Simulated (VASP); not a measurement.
# 1T-HfTe2 monolayer and its bilayer

What are the lattice, gap and band positions of 1T-HfTe2 monolayer, and what does a second sheet change?

Method: PBE with D3(BJ); plane waves and PAW (Hf, Te), in the first sound run; inputs show where later runs differ, in VASP 6.6.1.

## Step 1: Set-up

The cell holds 3 atoms: 1 Hf and 2 Te. Its edges and angles: a = 3.960 Å, b = 3.960 Å, c = 22.000 Å, α = 90.0°, β = 90.0°, γ = 120.0°. Vacuum lies along c.

Coordinates:

```
Hf Te
1.0
     3.96000    0.00000    0.00000
    -1.98000    3.42946    0.00000
     0.00000    0.00000   22.00000
Hf Te
1 2
Cartesian
  0.0000 0.0000 11.0000
  0.0000 2.2863 9.2000
  1.9800 1.1432 12.8000
```

## Step 2: Relaxing the monolayer

The sheet's cell relaxes in its plane with the atoms, while the vacuum is kept.

Contents of INCAR:

```
SYSTEM = HfTe2
PREC = Normal
ENCUT = 350
EDIFF = 1E-06
NELM = 120
ISMEAR = 0
SIGMA = 0.03
LREAL = .FALSE.
ALGO = Normal
GGA = PE
IVDW = 12
NBANDS = 14
LASPH = .TRUE.
LORBIT = 11
LWAVE = .FALSE.
LCHARG = .FALSE.
KPAR = 4
IBRION = 2
NSW = 50
ISIF = 3
EDIFFG = -0.015
POTIM = 0.4
IDIPOL = 3
LDIPOL = .TRUE.
DIPOL = 0.5 0.5 0.5
LATTICE_CONSTRAINTS = .TRUE. .TRUE. .FALSE.
```

Contents of POSCAR:

```
HfTe2
1.0
    3.9600000000      0.0000000000      0.0000000000
   -1.9800000000      3.4294605990      0.0000000000
    0.0000000000      0.0000000000     22.0000000000
Hf Te
1 2
Direct
    0.0000000000      0.0000000000      0.5000000000
    0.3333333333      0.6666666667      0.4181818182
    0.6666666667      0.3333333333      0.5818181818
```

Contents of KPOINTS:

```
Automatic mesh
0
Gamma
9 9 1
0 0 0
```

Potentials, in the order of the species: Hf and Te (PBE family, release 64).

Run with:

```
$ mpirun -np 4 vasp_std
```

What it wrote:

```text
[banner, memory and clock lines left out]
running    4 mpi-ranks, on    1 nodes
 distrk:  each k-point on    1 cores,    4 groups
 distr:  one band on    1 cores,    1 groups

 POSCAR found type information on POSCAR HfTe
 POSCAR found :  2 types and       3 ions
 LDA part: xc-table for (Slater+PW92), standard interpolation
 POSCAR, INCAR and KPOINTS ok, starting setup
 FFT: planning ... GRIDC
 FFT: planning ... GRID_SOFT
 FFT: planning ... GRID
 WAVECAR not read
 entering main loop
       N       E                     dE             d eps       ncg     rms          rms(c)
DAV:   1     0.713036969509E+02    0.71304E+02   -0.36693E+03   336   0.567E+02
DAV:   2    -0.120661138318E+02   -0.83370E+02   -0.78218E+02   602   0.114E+02
DAV:   3    -0.195411179749E+02   -0.74750E+01   -0.73798E+01   468   0.399E+01
DAV:   4    -0.197665566415E+02   -0.22544E+00   -0.22434E+00   472   0.845E+00
DAV:   5    -0.197764004101E+02   -0.98438E-02   -0.98393E-02   492   0.186E+00    0.106E+01
DAV:   6    -0.188312784838E+02    0.94512E+00   -0.14909E+00   420   0.638E+00    0.657E+00
DAV:   7    -0.186956462454E+02    0.13563E+00   -0.57888E-01   426   0.404E+00    0.139E+00
DAV:   8    -0.186888601462E+02    0.67861E-02   -0.43132E-02   468   0.112E+00    0.714E-01
DAV:   9    -0.186855102823E+02    0.33499E-02   -0.49085E-03   482   0.397E-01    0.316E-01
DAV:  10    -0.186842877502E+02    0.12225E-02   -0.10962E-03   456   0.178E-01    0.599E-02
DAV:  11    -0.186839026179E+02    0.38513E-03   -0.56891E-04   468   0.111E-01    0.596E-02
DAV:  12    -0.186838910958E+02    0.11522E-04   -0.10516E-04   456   0.487E-02    0.255E-02
DAV:  13    -0.186839646761E+02   -0.73580E-04   -0.17524E-04   402   0.535E-02    0.231E-02
DAV:  14    -0.186842278640E+02   -0.26319E-03   -0.18043E-05   372   0.252E-02    0.170E-02
DAV:  15    -0.186843794726E+02   -0.15161E-03   -0.12642E-05   408   0.158E-02    0.107E-02
DAV:  16    -0.186844725051E+02   -0.93032E-04   -0.38810E-06   418   0.854E-03    0.215E-03
DAV:  17    -0.186845084166E+02   -0.35912E-04   -0.90218E-07   380   0.364E-03    0.346E-03
DAV:  18    -0.186845175185E+02   -0.91020E-05   -0.25964E-07   304   0.179E-03    0.841E-04
DAV:  19    -0.186845197790E+02   -0.22605E-05   -0.11561E-07   336   0.963E-04    0.478E-04
DAV:  20    -0.186845209695E+02   -0.11905E-05   -0.71930E-08   330   0.890E-04    0.539E-04
DAV:  21    -0.186845218074E+02   -0.83791E-06   -0.18345E-08   306   0.426E-04
   1 F= -.19570570E+02 E0= -.19569998E+02  d E =-.195706E+02
 curvature:   0.00 expect dE= 0.000E+00 dE for cont linesearch  0.000E+00
 trial: gam= 0.00000 g(F)=  0.120E-01 g(S)=  0.454E-01 ort = 0.000E+00 (trialstep = 0.100E+01)
 search vector abs. value=  0.574E-01
 bond charge predicted
       N       E                     dE             d eps       ncg     rms          rms(c)
DAV:   1    -0.187393891010E+02   -0.54868E-01   -0.15764E+00   378   0.645E+00    0.179E+00
DAV:   2    -0.186858733864E+02    0.53516E-01   -0.12058E-01   456   0.227E+00    0.897E-01
DAV:   3    -0.186774653106E+02    0.84081E-02   -0.19502E-02   408   0.751E-01    0.478E-01
DAV:   4    -0.186734079377E+02    0.40574E-02   -0.82333E-03   456   0.471E-01    0.178E-01
DAV:   5    -0.186731181119E+02    0.28983E-03   -0.75696E-04   420   0.171E-01    0.102E-01
DAV:   6    -0.186730689786E+02    0.49133E-04   -0.15931E-04   456   0.680E-02    0.651E-02
DAV:   7    -0.186730505780E+02    0.18401E-04   -0.81135E-05   462   0.439E-02    0.230E-02
DAV:   8    -0.186730525212E+02   -0.19432E-05   -0.63269E-06   384   0.137E-02    0.129E-02
DAV:   9    -0.186730564318E+02   -0.39106E-05   -0.12074E-06   316   0.602E-03    0.297E-03
DAV:  10    -0.186730610251E+02   -0.45933E-05   -0.57128E-07   312   0.394E-03    0.152E-03
DAV:  11    -0.186730697228E+02   -0.86976E-05   -0.14720E-06   348   0.441E-03    0.264E-03
DAV:  12    -0.186730708422E+02   -0.11195E-05   -0.68853E-08   354   0.142E-03    0.138E-03
DAV:  13    -0.186730732198E+02   -0.23776E-05   -0.16624E-07   322   0.134E-03    0.310E-04
DAV:  14    -0.186730743226E+02   -0.11028E-05   -0.59095E-08   342   0.893E-04    0.472E-04
DAV:  15    -0.186730744940E+02   -0.17140E-06   -0.11213E-08   300   0.453E-04
   2 F= -.19594606E+02 E0= -.19593749E+02  d E =-.240370E-01
[...]
3 F= -.19595351E+02 E0= -.19594661E+02  d E =-.247812E-01
[...]
4 F= -.19595349E+02 E0= -.19594675E+02  d E =-.247795E-01
[...]
5 F= -.19595577E+02 E0= -.19594954E+02  d E =-.227584E-03
 ZBRENT: can't locate minimum, use default step
 trial-energy change:   -0.000228  1 .order   -0.000228   -0.000246   -0.000211
 step:   3.8713(harm=  6.7288)  dis= 0.00785  next Energy=   -19.596204 (dE=-0.855E-03)
 bond charge predicted
       N       E                     dE             d eps       ncg     rms          rms(c)
DAV:   1    -0.186826280635E+02   -0.22415E-02   -0.38318E-02   366   0.101E+00    0.886E-02
DAV:   2    -0.186824586099E+02    0.16945E-03   -0.15114E-03   450   0.215E-01    0.558E-02
DAV:   3    -0.186823937076E+02    0.64902E-04   -0.10610E-04   434   0.583E-02    0.317E-02
DAV:   4    -0.186823586716E+02    0.35036E-04   -0.35854E-05   444   0.293E-02    0.194E-02
DAV:   5    -0.186823500729E+02    0.85987E-05   -0.13366E-05   426   0.172E-02    0.169E-02
DAV:   6    -0.186823494872E+02    0.58568E-06   -0.14204E-06   360   0.732E-03
   6 F= -.19595974E+02 E0= -.19595400E+02  d E =-.624687E-03
 curvature:  -2.52 expect dE=-0.354E-04 dE for cont linesearch -0.352E-04
 trial: gam=-0.17886 g(F)=  0.126E-04 g(S)=  0.146E-05 ort = 0.594E-04 (trialstep = 0.155E+01)
 search vector abs. value=  0.887E-06
 reached required accuracy - stopping structural energy minimisation
```

Elapsed: 58 s, on 4 MPI ranks of AMD EPYC 7R43, shared host; peak memory 0.72 GiB; 3.8 min of CPU time.

Lines that name or quote the potential files are left out of all logs, and their timing lines are given in words.

From OUTCAR (step 2):

```text
ion  position               nearest neighbor table
   1  0.000  0.000  0.500-   2 2.91   3 2.91   3 2.91   2 2.91   3 2.91   2 2.91
   2  0.333  0.667  0.418-   1 2.91   1 2.91   1 2.91
   3  0.667  0.333  0.582-   1 2.91   1 2.91   1 2.91

  LATTYP: Found a hexagonal cell.
 ALAT       =     3.9600000000
 C/A-ratio  =     5.5555555556

 Subroutine GETGRP returns: Found 12 space group operations
 (whereof 12 operations were pure point group operations)

The static configuration has the point symmetry D_3d.

 Found     12 irreducible k-points:

   k-points           NKPTS =     12   k-points in BZ     NKDIM =     12   number of bands    NBANDS=     14

   dimension x,y,z NGX =    18 NGY =   18 NGZ =  108
   dimension x,y,z NGXF=    36 NGYF=   36 NGZF=  216

   ENCUT  =  350.0 eV  25.72 Ry    5.07 a.u.   6.04  6.04 33.56*2*pi/ulx,y,z

   NELECT =      16.0000    total number of electrons

 k-points in reciprocal lattice and weights: Automatic mesh
   0.00000000  0.00000000  0.00000000       0.012
   0.11111111 -0.00000000  0.00000000       0.074
   0.22222222 -0.00000000  0.00000000       0.074
   0.33333333 -0.00000000  0.00000000       0.074
   0.44444444 -0.00000000  0.00000000       0.074
   0.11111111  0.11111111  0.00000000       0.074
   0.22222222  0.11111111  0.00000000       0.148
   0.33333333  0.11111111  0.00000000       0.148
   0.44444444  0.11111111  0.00000000       0.074
   0.22222222  0.22222222  0.00000000       0.074
   0.33333333  0.22222222  0.00000000       0.148
   0.33333333  0.33333333  0.00000000       0.025

 Edisp (eV)   -0.91519

 dipolmoment           0.000000      0.000000      0.000000 electrons x Angstroem

 average (electrostatic) potential at core
       1 -43.8221       2 -95.5225       3 -95.5225

 E-fermi :  -1.5792

 k-point     1 :       0.0000    0.0000    0.0000
  band No.  band energies     occupation
    ...
      2     -12.5811      2.00000
      3      -6.1031      2.00000
      4      -3.5167      2.00000
      5      -3.5167      2.00000
      6      -3.0379      2.00000
      7      -1.0574      0.00000
      8      -1.0574      0.00000
      9      -0.5858      0.00000
     10      -0.5858      0.00000
     11      -0.5850      0.00000
    ...

 k-point     2 :       0.1111   -0.0000    0.0000
  band No.  band energies     occupation
    ...
      4      -4.0568      2.00000
      5      -3.4802      2.00000
      6      -2.6862      2.00000
      7      -2.2879      2.00000
      8      -1.6510      1.99930
      9      -0.7002      0.00000
     10      -0.0052      0.00000
     11       0.0002      0.00000
     12       1.9808      0.00000
     13       2.5646      0.00000
    ...

 k-point     3 :       0.2222   -0.0000    0.0000
  band No.  band energies     occupation
    ...
      4      -4.7130      2.00000
      5      -3.8752      2.00000
      6      -3.4460      2.00000
      7      -2.6111      2.00000
      8      -2.2219      2.00000
      9      -1.0626      0.00000
     10       0.4268      0.00000
     11       0.5202      0.00000
     12       1.7103      0.00000
     13       2.5110      0.00000
    ...

 Edisp (eV)   -0.91362

  Total       0.00753     0.00753    -0.07489     0.00000     0.00000     0.00000
  in kB       0.04143     0.04143    -0.41176     0.00000     0.00000     0.00000
  external pressure =       -0.11 kB  Pullay stress =        0.00 kB

  energy-cutoff  :      350.00
  volume of cell :      291.41
      direct lattice vectors                 reciprocal lattice vectors
     3.910862857  0.000000000  0.000000000     0.255698048  0.147627337  0.000000000
    -1.955431428  3.386906585  0.000000000    -0.000000000  0.295254674  0.000000000
     0.000000000  0.000000000 22.000000000     0.000000000  0.000000000  0.045454545

 POSITION                                       TOTAL-FORCE (eV/Angst)
 -----------------------------------------------------------------------------------
      0.00000      0.00000     11.00000         0.000000      0.000000     -0.000000
     -0.00000      2.25794      9.22061        -0.000000     -0.000000      0.012771
      1.95543      1.12897     12.77939         0.000000      0.000000     -0.012771
 -----------------------------------------------------------------------------------
    total drift:                               -0.000000      0.000000      0.000000

  FREE ENERGIE OF THE ION-ELECTRON SYSTEM (eV)
  ---------------------------------------------------
  free  energy   TOTEN  =       -19.5959736819 eV

  energy  without entropy=      -19.5948264875  energy(sigma->0) =      -19.59540008

 reached required accuracy - stopping structural energy minimisation

 vacuum level on the upper side and lower side of the slab         2.975         2.975

 total charge
# of ion       s       p       d       tot
------------------------------------------
    1        0.475   0.520   1.885   2.880
    2        1.373   2.056   0.032   3.460
    3        1.373   2.056   0.032   3.460
--------------------------------------------------
tot          3.221   4.631   1.949   9.801

[... 3 further parts left out ...]
```

CONTCAR:

```
HfTe2
   1.00000000000000
     3.9108628569463959    0.0000000000000000    0.0000000000000000
    -1.9554314284731980    3.3869065848456801    0.0000000000000000
     0.0000000000000000    0.0000000000000000   22.0000000000000000
  Hf              Te
     1     2
Direct
     0.0000000000000000    0.0000000000000000    0.5000000000000000
     0.3333333332999970    0.6666666667000030    0.4191187066025580
     0.6666666667000030    0.3333333332999970    0.5808812933974419
```

The data set Hf keeps the semicore shell frozen, which is cheaper and a little less accurate. The run keeps the 12 symmetry operations of its start, so it cannot find a distortion of lower symmetry.

The steps of the relaxation:

| step | energy less that of the first step (eV) | largest force (eV/Å) | pressure (GPa) | volume (Å³) |
| --- | --- | --- | --- | --- |
| 1 | 0.0000 | 0.3942 | -0.73 | 298.77 |
| 2 | -0.0240 | 0.0233 | 0.11 | 288.65 |
| 3 | -0.0248 | 0.0471 | -0.02 | 290.10 |
| 4 | -0.0248 | 0.0550 | -0.03 | 290.27 |
| 5 | -0.0250 | 0.0456 | -0.02 | 290.55 |
| 6 | -0.0254 | 0.0128 | -0.01 | 291.41 |

| cell as run | before | after | change |
| --- | --- | --- | --- |
| a (Å) | 3.960 | 3.911 | -1.2 % |
| b (Å) | 3.960 | 3.911 | -1.2 % |

The atoms that moved most (Å, along periodic axes as changes of fractional coordinates times the final cell, across vacuum about the mean position):

| atom | dx | dy | dz | length |
| --- | --- | --- | --- | --- |
| Te2 | 0.000 | 0.000 | 0.021 | 0.021 |
| Te3 | 0.000 | 0.000 | -0.021 | 0.021 |

The relaxed structure:

```xyz
3
Lattice="3.9109 0.0000 0.0000 -1.9554 3.3869 0.0000 0.0000 0.0000 22.0000" Properties=species:S:1:pos:R:3
Hf    0.0000    0.0000   11.0000
Te    0.0000    2.2579    9.2206
Te    1.9554    1.1290   12.7794
```

Numbers from this step:

* electronic cycles: 59
* electrons: 16
* free energy (TOTEN): -19.60 eV
* energy at zero smearing: -19.60 eV
* Fermi energy: -1.579 eV
* metallic: yes
* dipole moment: 0, 0, 0 e·Å

The run ended after 6 ionic steps, 0.025 eV below its first step, once forces and stress met EDIFFG = -0.015.

## Step 3: A second relaxation

The plane waves were chosen for the start cell, so the relaxation is repeated from its end.

INCAR: that of step 2 with these lines changed.

```diff
@@ -18,3 +18,3 @@
 IBRION = 2
-NSW = 50
+NSW = 30
 ISIF = 3
```

Contents of POSCAR:

```
HfTe2
1.0
    3.9108628569      0.0000000000      0.0000000000
   -1.9554314285      3.3869065848      0.0000000000
    0.0000000000      0.0000000000     22.0000000000
Hf Te
1 2
Direct
    0.0000000000      0.0000000000      0.5000000000
    0.3333333333      0.6666666667      0.4191187066
    0.6666666667      0.3333333333      0.5808812934
```

KPOINTS is that of step 2.

Run with:

```
$ mpirun -np 4 vasp_std
```

What it wrote:

```text
[... set-up lines as in an earlier step ...]
 entering main loop
       N       E                     dE             d eps       ncg     rms          rms(c)
DAV:   1     0.770026917651E+02    0.77003E+02   -0.37863E+03   336   0.578E+02
DAV:   2    -0.109353313551E+02   -0.87938E+02   -0.82188E+02   570   0.115E+02
DAV:   3    -0.193746569806E+02   -0.84393E+01   -0.82986E+01   480   0.425E+01
DAV:   4    -0.196528132923E+02   -0.27816E+00   -0.27734E+00   464   0.933E+00
DAV:   5    -0.196631865430E+02   -0.10373E-01   -0.10369E-01   548   0.178E+00    0.113E+01
DAV:   6    -0.188320493074E+02    0.83114E+00   -0.13226E+00   426   0.596E+00    0.680E+00
DAV:   7    -0.186905558294E+02    0.14149E+00   -0.56799E-01   426   0.406E+00    0.133E+00
DAV:   8    -0.186860517506E+02    0.45041E-02   -0.40589E-02   462   0.111E+00    0.729E-01
DAV:   9    -0.186829422749E+02    0.31095E-02   -0.53534E-03   496   0.411E-01    0.347E-01
DAV:  10    -0.186815599112E+02    0.13824E-02   -0.14847E-03   450   0.206E-01    0.703E-02
DAV:  11    -0.186811737268E+02    0.38618E-03   -0.74293E-04   468   0.130E-01    0.831E-02
DAV:  12    -0.186811408101E+02    0.32917E-04   -0.11930E-04   444   0.478E-02    0.365E-02
DAV:  13    -0.186811890171E+02   -0.48207E-04   -0.20504E-04   420   0.608E-02    0.269E-02
DAV:  14    -0.186814962122E+02   -0.30720E-03   -0.31579E-05   366   0.296E-02    0.176E-02
DAV:  15    -0.186816573476E+02   -0.16114E-03   -0.10083E-05   396   0.154E-02    0.123E-02
DAV:  16    -0.186817952536E+02   -0.13791E-03   -0.71300E-06   396   0.109E-02    0.224E-03
DAV:  17    -0.186818214925E+02   -0.26239E-04   -0.45200E-07   386   0.316E-03    0.277E-03
DAV:  18    -0.186818315390E+02   -0.10046E-04   -0.28313E-07   292   0.184E-03    0.130E-03
DAV:  19    -0.186818339095E+02   -0.23706E-05   -0.11415E-07   312   0.100E-03    0.406E-04
DAV:  20    -0.186818351012E+02   -0.11916E-05   -0.79377E-08   324   0.903E-04    0.455E-04
DAV:  21    -0.186818357304E+02   -0.62924E-06   -0.13606E-08   294   0.394E-04
   1 F= -.19595460E+02 E0= -.19594886E+02  d E =-.195955E+02
 curvature:   0.00 expect dE= 0.000E+00 dE for cont linesearch  0.000E+00
 trial: gam= 0.00000 g(F)=  0.124E-04 g(S)=  0.100E-06 ort = 0.000E+00 (trialstep = 0.100E+01)
 search vector abs. value=  0.125E-04
 reached required accuracy - stopping structural energy minimisation
```

Wall time 18 s (4 MPI ranks); peak memory 0.68 GiB.

From OUTCAR (step 3):

```text
  LATTYP: Found a hexagonal cell.
 ALAT       =     3.9108628569
 C/A-ratio  =     5.6253570644

The static configuration has the point symmetry D_3d.

 Found     12 irreducible k-points:

   ENCUT  =  350.0 eV  25.72 Ry    5.07 a.u.   5.97  5.97 33.56*2*pi/ulx,y,z

   NELECT =      16.0000    total number of electrons

 E-fermi :  -1.5810

 k-point     1 :       0.0000    0.0000    0.0000
  band No.  band energies     occupation
    ...
      2     -12.5829      2.00000
      3      -6.1049      2.00000
      4      -3.5186      2.00000
      5      -3.5186      2.00000
      6      -3.0395      2.00000
      7      -1.0593      0.00000
      8      -1.0593      0.00000
      9      -0.5877      0.00000
     10      -0.5877      0.00000
     11      -0.5869      0.00000
    ...

 k-point     2 :       0.1111    0.0000    0.0000
  band No.  band energies     occupation
    ...
      4      -4.0586      2.00000
      5      -3.4821      2.00000
      6      -2.6879      2.00000
      7      -2.2898      2.00000
      8      -1.6529      1.99930
      9      -0.7021      0.00000
     10      -0.0070      0.00000
     11      -0.0017      0.00000
     12       1.9785      0.00000
     13       2.5629      0.00000
    ...

 Edisp (eV)   -0.91362

  Total       0.00197     0.00197    -0.07306    -0.00000     0.00000     0.00000
  in kB       0.01084     0.01084    -0.40168    -0.00000     0.00000     0.00000
  external pressure =       -0.13 kB  Pullay stress =        0.00 kB

  energy-cutoff  :      350.00
  volume of cell :      291.41
      direct lattice vectors                 reciprocal lattice vectors
     3.910862857  0.000000000  0.000000000     0.255698048  0.147627337  0.000000000
    -1.955431429  3.386906585  0.000000000     0.000000000  0.295254674  0.000000000
     0.000000000  0.000000000 22.000000000     0.000000000  0.000000000  0.045454545

 POSITION                                       TOTAL-FORCE (eV/Angst)
 -----------------------------------------------------------------------------------
      0.00000      0.00000     11.00000         0.000000      0.000000      0.000000
     -0.00000      2.25794      9.22061         0.000000      0.000000      0.012651
      1.95543      1.12897     12.77939        -0.000000      0.000000     -0.012651
 -----------------------------------------------------------------------------------
    total drift:                               -0.000000      0.000000     -0.000000

  FREE ENERGIE OF THE ION-ELECTRON SYSTEM (eV)
  ---------------------------------------------------
  free  energy   TOTEN  =       -19.5954599251 eV

  energy  without entropy=      -19.5943127544  energy(sigma->0) =      -19.59488634

 vacuum level on the upper side and lower side of the slab         3.036         3.036

 total charge
# of ion       s       p       d       tot
------------------------------------------
    1        0.475   0.520   1.886   2.880
    2        1.373   2.056   0.032   3.461
    3        1.373   2.056   0.032   3.461
--------------------------------------------------
tot          3.221   4.631   1.949   9.802

[... 5 parts as in an earlier step ...]

[... 7 further parts left out ...]
```

Little changed from the start: no atom moved by 0.005 Å and no cell edge by 0.1 %.

Numbers from this step:

| Quantity | Value |
| --- | --- |
| electronic cycles | 21 |
| energy at zero smearing | -19.59 eV |
| Fermi energy | -1.581 eV |

The start already met the threshold, so nothing moved.

(Part 1 of 5 ends here.)

[Lines on the potential files, build, host, timing and source positions are cut from VASP's logs without a mark.]

[Logs are printed without paths, hosts, clocks, repeated set-up lines and the standing remarks that a program may print on its own settings, such as how far it seeks lower states.]

[Hosts, paths, dates, database ids (printed as entryN), source tags and the programs' standing remarks are cut or masked in the printed files.]

[Runs that stopped without an error message from VASP are left out.]

[In band tables of VASP the shares of atoms and orbitals are scaled to a sum of 1 inside the atoms' spheres.]
